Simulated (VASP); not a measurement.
Input:

```
CELL_PARAMETERS angstrom
      2.91000     0.00000     0.00000
      0.00000     2.91000     0.00000
      0.00000     0.00000     2.91000
ATOMIC_POSITIONS crystal
  Al 0.50000 0.50000 0.50000
  Fe 0.00000 0.00000 0.00000
```

These are r2SCAN+rVV10, VASP's PBE PAW potentials (set 64) (plane waves; VASP) values and carry that method's errors. Settings: 520 eV cut-off, 11×11×11 Γ-centred mesh, first-order Methfessel-Paxton smearing of 0.10 eV, potentials Al Fe.

Energy and stress use the plane-wave basis of the starting cell.

The ions, cell shape and volume are relaxed. Predict the relaxed structure.

```
CELL_PARAMETERS angstrom
      2.83708     0.00000     0.00000
      0.00000     2.83708     0.00000
      0.00000     0.00000     2.83708
ATOMIC_POSITIONS crystal
  Al 0.50000 0.50000 0.50000
  Fe 0.00000 0.00000 0.00000
```
Space group Pm-3m (221), at a tolerance of 0.03 Å.

How do energy and volume change from the first to the last step?

The energy (σ→0) changes by -38.7 meV/atom and the volume by -7.3 %, in 4 ionic steps.

```
step  E(σ→0) (eV)  max force (eV/Å)  pressure (GPa)  volume (Å³)
----  -----------  ----------------  --------------  -----------
1        -20.9593             0.000          -13.01        24.64
2        -20.9569             0.000           17.02        21.24
3        -21.0367             0.000           -0.29        22.87
4        -21.0367             0.000           -0.04        22.84
```

The compound is FeAl in the CsCl type structure. This run relaxes it. Symmetry was kept, so distortions that lower it aren't found. The run is not spin-polarised, so no magnetic state was tried. The electron count is odd and the run is not spin-polarised, which forces a metal.
